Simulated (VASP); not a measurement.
VASP runs on MnSb (space group P6_3/mmc) share one base input (PBE GGA, plane waves, VASP's PBE PAW potentials (set 64)) and change the settings named in each case.

File POSCAR:
```
MnSb
1
    4.0913940000     0.0000000000     0.0000000000
   -2.0456970000     3.5432520000     0.0000000000
    0.0000000000     0.0000000000     5.7009830000
Mn Sb
2 2
Direct
  0.0000000000   0.0000000000   0.0000000000
  0.0000000000   0.0000000000   0.5000000000
  0.6666670000   0.3333330000   0.7500000000
  0.3333330000   0.6666670000   0.2500000000
```

**INCAR**
```
LORBIT=11   # lm-projected
EDIFF=1E-6   # SCF stop (eV)
LCHARG=.FALSE.
ISMEAR=-1   # Fermi-Dirac
LMAXMIX=4
PREC=Accurate
ALGO=Normal
GGA=PE   # PBE
ENCUT=300   # plane-wave cut-off (eV)
NELM=100   # most electronic steps
SYSTEM=MnSb
LWAVE=.FALSE.
LASPH=.TRUE.   # aspherical one-centre terms
ISPIN=2   # spin-polarised
ISIF=2   # forces and stress, cell fixed
SIGMA=0.1
LREAL=.FALSE.   # projection in real space or not
```

**KPOINTS**
```
K-points
0
gamma
5 5 3
```

POTCAR, in this order: Mn_pv Sb (PBE.64 set). Program: vasp_std. The INCAR's line for the spin-polarised start is left out here.

```csv
change,E(σ→0) (eV/atom),pressure (GPa),−TS (eV)
base run,-6.5932,-1.37,-0.0790
"GGA removed, POTCAR Mn_pv Sb (LDA.64 set)",-7.2452,-10.35,-0.1034
"GGA_COMPAT = .FALSE., ISPIN removed, LNONCOLLINEAR = .TRUE., LSORBIT = .TRUE., another spin-polarised start, program vasp_ncl",-6.6304,(withheld),(withheld)
KPOINTS 2×2×2 Γ-centred mesh,-6.4674,-3.04,-0.1789
```

**Question.** Some entries are withheld; supply them.

**Answer.** 
- GGA_COMPAT = .FALSE., ISPIN removed, LNONCOLLINEAR = .TRUE., LSORBIT = .TRUE., another spin-polarised start, program vasp_ncl, pressure (GPa): -1.28
- GGA_COMPAT = .FALSE., ISPIN removed, LNONCOLLINEAR = .TRUE., LSORBIT = .TRUE., another spin-polarised start, program vasp_ncl, −TS (eV): -0.0798

Energies of different potentials or functionals have different zeros.  The run has a spin-polarised start. Unless said otherwise, spin-orbit coupling is left out, though it shifts the bands of the heavy elements here. At 300 eV the pressure can carry a Pulay error.

Left out are runs that ran out of time, are held back, or changed the cell or the kind of run, fixed moments of cells without a moment, rows past the twelfth, gaps on odd meshes, pressures of charged cells and columns that move by less than the noise.

The structure comes from a computed database's MnSb entry; how it stands against other phases isn't given here. The cell was not relaxed at this level, its lattice was scaled by up to 2.5 %.
